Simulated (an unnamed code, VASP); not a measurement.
# Nb2SbN: VASP beside the unnamed code

One calculation is typed for both programs; each brings its own data sets and cutoff. How far apart do they land? The cell is invented: As first built, before any earlier steps moved the atoms: it takes the HfN structure with some of its atoms replaced by other elements, volume scaled by an estimate. It may not be a known or stable phase. The cell comes out of the VASP series on this material, whose earlier steps may have relaxed, scaled or displaced it; both programs get it as it stands.

Main program and level: unnamed code; plane waves, with VASP 6.6.1 beside it; single point at PBEsol.

## (1) The starting structure

Symmetry: R-3m, No. 166, trigonal system. The conventional cell has a = 3.270 Å, b = 3.270 Å, c = 19.933 Å, α = 90.00°, β = 90.00°, γ = 120.00°. Sb has 6 Nb at 2.95 Å and 6 Sb at 3.27 Å nearest. Nearest to Nb lie 3 N at 2.17 Å. N has 6 Nb at 2.17 Å nearest. As first built, before any earlier steps moved the atoms: sites of the HfN structure (space group 225) filled with other elements, volume scaled by an estimate. Farther neighbours and most contacts between anions are not listed.

Structure file:

```xyz
4
Lattice="1.6351 0.9440 6.6444 -1.6351 0.9440 6.6444 0.0000 -1.8880 6.6444" Properties=species:S:1:pos:R:3 pbc="T T T"
Sb    0.0000    0.0000    9.9666
Nb    0.0000    0.0000   14.3500
Nb    0.0000    0.0000    5.5832
N     0.0000    0.0000    0.0000
```

## (2) VASP: single point, PBEsol

With cell and atoms fixed, the geometry can't cause a difference; cores, projectors, grids and the points listed under the comparison can.

Lines of VASP's logs that name or quote its potential files are left out.

The input, INCAR:

```
SYSTEM = Nb2SbN
PREC = Accurate
ENCUT = 520
EDIFF = 1E-06
NELM = 100
ISMEAR = -5
SIGMA = 0.05
LREAL = .FALSE.
ALGO = Normal
GGA = PS
NBANDS = 32
LORBIT = 11
LWAVE = .FALSE.
LCHARG = .FALSE.
KPAR = 2
NEDOS = 2001
```

The input, POSCAR:

```
Nb2SbN
1.0
    1.6350989160      0.9440247983      6.6443775273
   -1.6350989160      0.9440247983      6.6443775273
    0.0000000000     -1.8880496065      6.6443775273
Sb Nb N
1 2 1
Direct
    0.5000000000      0.5000000000      0.5000000000
    0.7199057597      0.7199057597      0.7199057597
    0.2800942403      0.2800942403      0.2800942403
    0.0000000000      0.0000000000      0.0000000000
```

The input, KPOINTS:

```
Automatic mesh
0
Gamma
10 10 10
0 0 0
```

The projector-augmented-wave data sets are Sb, Nb_sv and N (PBE family, release 64).

On the command line:

```bash
$ mpirun -np 2 vasp_std
```

Numbers of over 12 decimals in the logs are rounded to 6 here.

The program printed:

```text
[banner, memory and clock lines left out]
running    2 mpi-ranks, on    1 nodes
 distrk:  each k-point on    1 cores,    2 groups
 distr:  one band on    1 cores,    1 groups

 POSCAR found type information on POSCAR SbNbN
 POSCAR found :  3 types and       4 ions
|                                                                             |
|               ----> ADVICE to this user running VASP <----                  |
|                                                                             |
|     You enforced a specific xc type in the INCAR file but a different       |
|     [... a line on the potential file left out ...]
|     I HOPE YOU KNOW WHAT YOU ARE DOING!                                     |
|                                                                             |

 LDA part: xc-table for (Slater+PW92), standard interpolation
 POSCAR, INCAR and KPOINTS ok, starting setup
 FFT: planning ... GRIDC
 FFT: planning ... GRID_SOFT
 FFT: planning ... GRID
 WAVECAR not read
 entering main loop
       N       E                     dE             d eps       ncg     rms          rms(c)
DAV:   1     0.365818968984E+03    0.36582E+03   -0.17920E+04  7424   0.112E+03
DAV:   2    -0.114846807355E+02   -0.37730E+03   -0.36159E+03  8968   0.422E+02
DAV:   3    -0.390773930410E+02   -0.27593E+02   -0.26865E+02 12208   0.927E+01
DAV:   4    -0.414014104325E+02   -0.23240E+01   -0.22973E+01 11480   0.220E+01
DAV:   5    -0.414483707499E+02   -0.46960E-01   -0.47071E-01 10904   0.326E+00    0.147E+01
DAV:   6    -0.380800403260E+02    0.33683E+01   -0.96303E+00 10776   0.227E+01    0.580E+00
DAV:   7    -0.378434229274E+02    0.23662E+00   -0.10740E+00  9632   0.746E+00    0.327E+00
DAV:   8    -0.378017699531E+02    0.41653E-01   -0.25665E-01 10976   0.261E+00    0.854E-01
DAV:   9    -0.377990323805E+02    0.27376E-02   -0.27348E-02 12544   0.111E+00    0.395E-01
DAV:  10    -0.377988515748E+02    0.18081E-03   -0.40218E-03 10480   0.492E-01    0.186E-01
DAV:  11    -0.377988903088E+02   -0.38734E-04   -0.75809E-04  9336   0.209E-01    0.395E-02
DAV:  12    -0.377988586823E+02    0.31626E-04   -0.56914E-05 10712   0.748E-02    0.222E-02
DAV:  13    -0.377988606171E+02   -0.19347E-05   -0.78011E-06  9312   0.200E-02    0.484E-03
DAV:  14    -0.377988602136E+02    0.40349E-06   -0.44258E-07  6144   0.678E-03
   1 F= -.37798860E+02 E0= -.37798860E+02  d E =0.000000E+00
|                                                                             |
|           W    W    AA    RRRRR   N    N  II  N    N   GGGG   !!!           |
|           W    W   A  A   R    R  NN   N  II  NN   N  G    G  !!!           |
|           W    W  A    A  R    R  N N  N  II  N N  N  G       !!!           |
|           W WW W  AAAAAA  RRRRR   N  N N  II  N  N N  G  GGG   !            |
|           WW  WW  A    A  R   R   N   NN  II  N   NN  G    G                |
|           W    W  A    A  R    R  N    N  II  N    N   GGGG   !!!           |
|                                                                             |
|     Tetrahedron method does not include variations of the Fermi             |
|     occupations, so forces and stress will be inaccurate. We suggest        |
|     using a different smearing scheme ISMEAR = 1 or 2 for metals in         |
|     relaxations.                                                            |
|                                                                             |
```

Parts of OUTCAR (step 2):

```text
ion  position               nearest neighbor table
   1  0.500  0.500  0.500-   3 2.95   3 2.95   2 2.95   2 2.95   3 2.95   2 2.95
   2  0.720  0.720  0.720-   4 2.17   4 2.17   4 2.17   3 2.84   3 2.84   3 2.84   1 2.95   1 2.95
                             1 2.95
   3  0.280  0.280  0.280-   4 2.17   4 2.17   4 2.17   2 2.84   2 2.84   2 2.84   1 2.95   1 2.95
                             1 2.95
   4  0.000  0.000  0.000-   2 2.17   2 2.17   3 2.17   3 2.17   2 2.17   3 2.17

  LATTYP: Found a trigonal (rhomboedric) cell.
 ALAT       =     6.9074223854
 COS(alpha) =     0.8879308621

 Subroutine GETGRP returns: Found 12 space group operations
 (whereof 12 operations were pure point group operations)

The static configuration has the point symmetry D_3d.

 Found    116 irreducible k-points:

   k-points           NKPTS =    116   k-points in BZ     NKDIM =    116   number of bands    NBANDS=     32

   dimension x,y,z NGX =    54 NGY =   54 NGZ =   54
   dimension x,y,z NGXF=   108 NGYF=  108 NGZF=  108

   ENCUT  =  520.0 eV  38.22 Ry    6.18 a.u.  12.84 12.84 12.84*2*pi/ulx,y,z

   NELECT =      36.0000    total number of electrons

 k-points in reciprocal lattice and weights: Automatic mesh
   0.00000000  0.00000000  0.00000000       0.001
   0.10000000 -0.00000000  0.00000000       0.006
   0.20000000 -0.00000000  0.00000000       0.006
   0.30000000 -0.00000000  0.00000000       0.006
   0.40000000 -0.00000000 -0.00000000       0.006
   0.50000000  0.00000000  0.00000000       0.003
   0.10000000  0.10000000  0.00000000       0.006
   0.20000000  0.10000000  0.00000000       0.012
   0.30000000  0.10000000  0.00000000       0.012
[...]
-0.40000000  0.50000000  0.40000000       0.006
   0.50000000  0.50000000  0.50000000       0.001

 average (electrostatic) potential at core
       1 -80.3642       2 -76.7840       3 -76.7840       4 -58.4164

 E-fermi :  12.1166

 k-point     1 :       0.0000    0.0000    0.0000
  band No.  band energies     occupation
    ...
     13       5.4798      2.00000
     14       8.1242      2.00000
     15      10.6070      2.00000
     16      10.6070      2.00000
     17      11.5349      2.00000
     18      12.6905     -0.66662
     19      12.6905      0.00000
     20      13.1361      0.00000
     21      13.6614      0.00000
     22      14.0847      0.00000
    ...

 k-point     2 :       0.1000   -0.0000    0.0000
  band No.  band energies     occupation
    ...
     14       8.1047      2.00000
     15      10.2518      2.00000
     16      10.6989      2.00000
     17      11.5441      2.00000
     18      11.9721      1.77313
     19      12.6205      0.00000
     20      13.3969      0.00000
     21      14.0256      0.00000
     22      14.2398      0.00000
     23      14.5882      0.00000
    ...

 k-point     3 :       0.2000   -0.0000    0.0000
  band No.  band energies     occupation
    ...
     14       8.1654      2.00000
     15       9.5078      2.00000
     16      10.7304      2.00000
     17      10.9256      2.00000
     18      11.5149      2.00000
     19      12.7956      0.00000
     20      13.5244      0.00000
     21      13.9558      0.00000
     22      14.0877      0.00000
     23      15.4030      0.00000
    ...

  Total        0.0798051      0.0798051     -0.1407688      0.0000000      0.0000000      0.0000000
  in kB        2.0778219      2.0778219     -3.6650842      0.0000000      0.0000000      0.0000000
  external PRESSURE =       0.1635198 kB  Pullay stress =       0.0000000 kB

  energy-cutoff  :      520.00
  volume of cell :       61.54
      direct lattice vectors                 reciprocal lattice vectors
     1.635098916  0.944024798  6.644377527     0.305791897  0.176549034  0.050167729
    -1.635098916  0.944024798  6.644377527    -0.305791897  0.176549034  0.050167729
     0.000000000 -1.888049607  6.644377527     0.000000000 -0.353098068  0.050167729

 POSITION                                       TOTAL-FORCE (eV/Angst)
 -----------------------------------------------------------------------------------
      0.00000     -0.00000      9.96657         0.000000      0.000000      0.000000
      0.00000     -0.00000     14.34998         0.000000      0.000000     -0.096543
      0.00000     -0.00000      5.58316         0.000000     -0.000000      0.096543
      0.00000      0.00000      0.00000         0.000000      0.000000     -0.000000
 -----------------------------------------------------------------------------------
    total drift:                               -0.000000      0.000000     -0.000000

  FREE ENERGIE OF THE ION-ELECTRON SYSTEM (eV)
  ---------------------------------------------------
  free  energy   TOTEN  =       -37.7988602136 eV

  energy  without entropy=      -37.7988602136  energy(sigma->0) =      -37.79886021

 total charge
# of ion       s       p       d       tot
------------------------------------------
    1        1.124   1.299   0.075   2.498
    2        2.145   6.026   2.569  10.740
    3        2.145   6.026   2.569  10.740
    4        1.241   2.465   0.000   3.706
--------------------------------------------------
tot          6.655  15.817   5.212  27.684

[... 3 further parts left out ...]
```

With tetrahedra the forces and stress of a metal are not exact derivatives of the energy.

## (3) the unnamed code: single point, PBEsol

The unnamed code runs on its default PAW (the set named soft_2) files.

The same cell, functional, mesh and smearing now go to the unnamed code, which takes its cutoff from its data sets.

The input, input.yaml:

```yaml
crystal:
  lattice:
    - [1.635098916, 0.9440247983, 6.6443775273]
    - [-1.635098916, 0.9440247983, 6.6443775273]
    - [0.0, -1.8880496065, 6.6443775273]
  atoms:
    - { symbol: Sb, position: [0.5, 0.5, 0.5] }
    - { symbol: Nb, position: [0.7199057597, 0.7199057597, 0.7199057597] }
    - { symbol: Nb, position: [0.2800942403, 0.2800942403, 0.2800942403] }
    - { symbol: "N", position: [0.0, 0.0, 0.0] }
hamiltonian:
  xc: pbesol
  pseudopotentials: { kind: paw }
kpoints:
  mp_grid: { grid: [10, 10, 10] }
scf:
  occupations: { method: tetrahedron }
output:
  forces: true
  stress: true
```

On the command line:

```bash
$ dft run input.yaml --threads 2 --pin off --max-ram 4608MiB --backend cpu --events-out ev --progress --plain --runs-dir out
```

The program printed:

```text
Warning: output.forces, output.stress, relax.cell or npt_langevin: where a Kohn–Sham band that disperses or a degenerate level is filled in part under the method tetrahedron, the forces or the stress that this run publishes need not agree with its energy (scf.occupations.method in the input reference, under Limitations); prefer a smearing scheme for the forces or the stress
basis.fft_grid_basis auto: the FFT boxes are laid along the combinations [[1, 0, -1], [0, 1, -1], [0, 0, 1]] of the cell's own vectors, 3.270, 3.270 and 6.907 Å long. The dense box has 24×24×48 points. Along the cell's own vectors, as sized, it would have 48×48×48, 4.00 times as many. Of the 12 symmetry operations that the crystal satisfies within crystal.symmetry.tolerance (time reversal apart; of a slab, those that [...]
Engine: dft, x86_64-unknown-linux-gnu
Pseudopotentials: kind: paw
Pseudopotential: Sb, paw, valence charge 15, recommended cutoff 420 eV (normal), Sb.paw
Pseudopotential: Nb, paw, valence charge 13, recommended cutoff 420 eV (normal), Nb.paw
Pseudopotential: N, paw, valence charge 5, recommended cutoff 420 eV (normal), N.paw
Functional definition: PBEsol
  exchange = pbesol_x
  correlation = pbesol_c
Crystal: 4 atoms, lattice volume = 61.537 Å³
Basis set: ecut = 420 eV, 1205 PW (Γ), FFT grids on a1−a3, a2−a3, a3, exchange–correlation on 48×48×96 points (8 copies of the dense FFT grid, shifted against one another)
Bands: 28, of which v1, the nominal top of the filled ones, is band 23 counted from 1 (22 counted from 0)
Symmetry: 12 space group operations
Space group: R-3m (ITA 166), of the structure as read, at distance tolerance 3.9e-5 Å
k-points: 116 of 1000
Non-local potential: Sb, projectors of the file, l = 0: 2, l = 1: 2, l = 2: 2, l = 3: 2
Non-local potential: Nb, projectors of the file, l = 0: 3, l = 1: 2, l = 2: 2, l = 3: 1
Non-local potential: N, projectors of the file, l = 0: 2, l = 1: 2, l = 2: 1
PAW form: soft (Blöchl's): semilocal exchange-correlation on the pseudo side does not see the compensation charge
PAW frozen core: Sb, regenerated for the run's functional, and the local potential with it (the file was generated under x = pbe(κ = 0.804, μ = 0.219515), c = pbe(β = 0.066725))
PAW frozen core: Nb, regenerated for the run's functional, and the local potential with it (the file was generated under x = pbe(κ = 0.804, μ = 0.219515), c = pbe(β = 0.066725))
PAW frozen core: N, regenerated for the run's functional, and the local potential with it (the file was generated under x = pbe(κ = 0.804, μ = 0.219515), c = pbe(β = 0.066725))
PAW one-centre angular grid: Sb, 590 points (default); XC on 64 Gauss nodes
PAW one-centre angular grid: Nb, 590 points (default); XC on 64 Gauss nodes
PAW one-centre angular grid: N, 110 points (default); XC on 64 Gauss nodes
Initial density: superposition of atomic densities (neutral atoms: chi_scale 0, normalization atom), corrected by the library's trained network
Initial wavefunctions: pseudopotential atomic-orbital guess
Functional: x = pbesol(κ = 0.804, μ = 0.123457), c = pbesol(β = 0.046)
SCF iter   1: F=—  HF=-15780.234808 eV  |F-HF|=—  |Δ(HF+E_count)|=         —  Δρ=1.38e-2  dr2=3.38e-1  ethr=1.77e-3  ⟨swp⟩=6.1  Hψ=14876  notcnv=0
preconditioner: auto → Kerker (q_TF=auto, 2.599 Å⁻¹)  [metal: no gap  n_scr=22 (ndim 8)  ℏωp=21.2 eV  f_vac=0.000]
SCF iter   2: F=—  HF=-15780.193931 eV  |F-HF|=—  |Δ(HF+E_count)|=   4.09e-2  Δρ=6.24e-3  dr2=1.00e-1  ethr=7.35e-4  ⟨swp⟩=1.9  Hψ=4385  notcnv=0  defer=47
SCF iter   3: F=—  HF=-15780.179050 eV  |F-HF|=—  |Δ(HF+E_count)|=   1.49e-2  Δρ=2.86e-3  dr2=1.61e-2  ethr=2.18e-4  ⟨swp⟩=2.0  Hψ=3881  notcnv=0  defer=84
SCF iter   4: F=—  HF=-15780.176575 eV  |F-HF|=—  |Δ(HF+E_count)|=   2.47e-3  Δρ=1.02e-3  dr2=8.89e-4  ethr=3.50e-5  ⟨swp⟩=2.0  Hψ=4750  notcnv=0  defer=85
SCF iter   5: F=—  HF=-15780.176442 eV  |F-HF|=—  |Δ(HF+E_count)|=   1.33e-4  Δρ=2.02e-4  dr2=1.80e-5  ethr=1.93e-6  ⟨swp⟩=2.1  Hψ=4748  notcnv=0  defer=85
SCF iter   6: F=—  HF=-15780.176458 eV  |F-HF|=—  |Δ(HF+E_count)|=   1.56e-5  Δρ=4.45e-5  dr2=1.85e-6  ethr=3.92e-8  ⟨swp⟩=2.0  Hψ=4866  notcnv=0  defer=85
SCF iter   7: F=—  HF=-15780.176460 eV  |F-HF|=—  |Δ(HF+E_count)|=   2.50e-6  Δρ=1.28e-5  dr2=1.01e-7  ethr=4.02e-9  ⟨swp⟩=2.0  Hψ=4714  notcnv=0  defer=85
SCF iter   8: F=-15780.176460 eV  HF=-15780.176460 eV  |F-HF|=3.14e-9  |Δ(HF+E_count)|=   1.39e-7  Δρ=3.20e-6  dr2=5.38e-9  ethr=2.17e-10  ⟨swp⟩=5.9  Hψ=11545  notcnv=0
SCF 1 converged in 8 iterations: F = -15780.176460 eV  dr2 = 5.38e-9
  greatest PAW one-centre occupation: 0.997 electrons in one spin orbital (limit 2), on the Nb atom at site 2 (counted from 0), in its partial waves of l = 0
SCF converged after 8 iterations
Stability not checked: this state was not tested for a lower state beside it, because cold or Methfessel-Paxton smearing, or corrected tetrahedra, fill the levels in a way that the test cannot read (fill_not_monotonic; see scf.lower_state_search)
Free energy (F): -15780.176460 eV
Harris-Foulkes:  -15780.176460 eV  (|F-HF|=3.14e-9)
Internal energy: -15780.176460 eV  (E = F + TS)
E sigma→0 (E₀):  -15780.176460 eV
Entropy (-TS):   -0.000000 eV (-0.000 meV/atom)
Fermi energy:    17.674685 eV
--- Per-component energies (eV) ---
  E_band       = -191.699002
  E_kinetic    = 1133.950178
  E_local      = -2840.695636  (includes V_loc(G=0)·N_el)
  E_nonlocal   = 654.547216
  E_hartree    = 1098.082394
  E_xc         = -548.835558
  E_vxc        = -601.652560  (∫ρ·V_xc dr)
  E_paw        = -10659.700844  (= ΣΔE_a)
  E_vpaw       = -734.013032  (= ΣTr[D̂ρ^β])
  E_aug_tail   = 0.000105  (compensation charges beyond the density's cutoff)
  E_ewald      = -4618.261690
  E_core_change = 0.737374  (= ΣΔE_core)
  E_smearing   = -0.000000  (= −TS)
  E_closure    = 0.000000  (closes the sum)
  Σ components = -15780.176460   (vs F -15780.176460, Δ=0.00e0)
--- Forces (eV/Å), atoms counted from 1 ---
  atom   1  Sb    -0.00000000     0.00000000     0.00000000
  atom   2  Nb    -0.00000000     0.00000000    -0.07659084
  atom   3  Nb     0.00000000    -0.00000000     0.07659084
  atom   4  N      0.00000000     0.00000000     0.00000000
  max |Σ_I F_I| component: 2.78e-17 eV/Å
--- Stress (GPa, compression-positive) ---
        0.424612       0.000000      -0.000000
        0.000000       0.424612       0.000000
       -0.000000       0.000000      -0.292328
  P = ⅓ Tr σ = 0.1856 GPa (1.856 kbar)
--- Band table (eV; the first three rows and the last of 116) ---
  k-point 0: bands = [... 19 lower, 16.1663, 16.1663, 17.0954, 18.2523, 18.2523, 18.6929, 19.2211, 19.6406, ... 1 higher]
  k-point 1: bands = [... 19 lower, 15.8115, 16.2578, 17.1043, 17.5317, 18.1818, 18.9550, 19.5812, 19.7960, ... 1 higher]
  k-point 2: bands = [... 19 lower, 15.0683, 16.2885, 16.4840, 17.0751, 18.3568, 19.0806, 19.5107, 19.6373, ... 1 higher]
  k-point 115: bands = [... 19 lower, 16.1783, 16.1783, 17.5046, 17.8385, 17.8385, 18.7194, 19.5624, 19.5624, ... 1 higher]
```

Run time: 5.9 s. Hardware: 2 threads of Intel Xeon Platinum 8259CL at 2.50GHz (Skylake/Cascade Lake), shared host; peak memory 0.51 GiB; 11 s of CPU time.

The column dr2 measures how far the density is from self-consistency, as an energy; F and HF (Harris–Foulkes) agree once it is small.

The run ends at a pressure of 0.19 GPa, with forces up to 0.077 eV/Å.

## (4) Comparison

Known differences besides the PAW data sets themselves: the data sets hold 46 valence electrons in the unnamed code (default PAW (the set named soft_2) files) and 36 in VASP; the cutoff is 420 eV in the unnamed code and 520 eV in VASP; the unnamed code makes its cores anew for this functional, VASP keeps those of its PBE data sets; VASP leaves aspherical gradient terms in its spheres out (LASPH is not set), the unnamed code keeps them. Total energies have different zeros and are not compared.

The two programs side by side:

```
      quantity  unnamed  VASP  difference
pressure (GPa)    0.19  0.02       +0.17
```

Forces (eV/Å; atoms numbered as in POSCAR):

```
atom       unnamed x, y, z          VASP x, y, z
 Sb1   0.000, 0.000, 0.000   0.000, 0.000, 0.000
 Nb2  0.000, 0.000, -0.077  0.000, 0.000, -0.097
 Nb3   0.000, 0.000, 0.077   0.000, 0.000, 0.097
  N4   0.000, 0.000, 0.000   0.000, 0.000, 0.000
```

The forces differ by 8.1 meV/Å r.m.s., which is 20.7 % of the r.m.s. force of 0.04 eV/Å (both taken over all components). The unnamed code's pressure holds a Pulay correction of 0.17 GPa; VASP's holds none.

(Continued in part 2 of 2.)

[Lines on the potential files, build, host, timing and source positions are cut from VASP's logs without a mark.]

[Logs are printed without paths, hosts, clocks, repeated set-up lines and the standing remarks that a program may print on its own settings, such as how far it seeks lower states.]

[Hosts, paths, dates, database ids (printed as entryN), source tags and the programs' standing remarks are cut or masked in the printed files.]
